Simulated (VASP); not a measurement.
Level: TPSS meta-GGA, VASP's PBE PAW potentials (set 64) (plane waves; VASP).

VASP ran on this input.

INCAR:
```
SYSTEM=TiC
PREC=Accurate; ENCUT=520; LREAL=.False.
LASPH=.True.
EDIFF=1E-7; NELM=100; ALGO=Normal
LMAXMIX=4; LMIXTAU=.True.
ISMEAR=1; SIGMA=0.1
METAGGA=TPSS
ISIF=2
LWAVE=.False.; LCHARG=.False.
```

File KPOINTS:
```
Regular mesh
0
G
14 14 14
```

### POSCAR
```
TiC
1
    0.0000000000     2.1879224056     2.1879224056
    2.1879224056     0.0000000000     2.1879224056
    2.1879224056     2.1879224056     0.0000000000
Ti C
1 1
Direct
  0.0000000000   0.0000000000   0.0000000000
  0.5000000000   0.5000000000   0.5000000000
```

POTCAR, in this order: Ti_sv C (PBE.64 set). Program: vasp_std.

Q: What will the output report for the number of irreducible k-points (NKPTS), largest plane-wave count, number of space-group operations, FFT grid (NGX, NGY, NGZ)?

A: 
```json
{
  "number of irreducible k-points (NKPTS)": "104",
  "largest_plane_wave_count": "588",
  "number_of_space_group_operations": "48",
  "FFT grid (NGX, NGY, NGZ)": "24 × 24 × 24"
}
```

The compound is TiC in the rock salt structure. This cell is one point of a volume scan, at 1.03 of the reference volume.
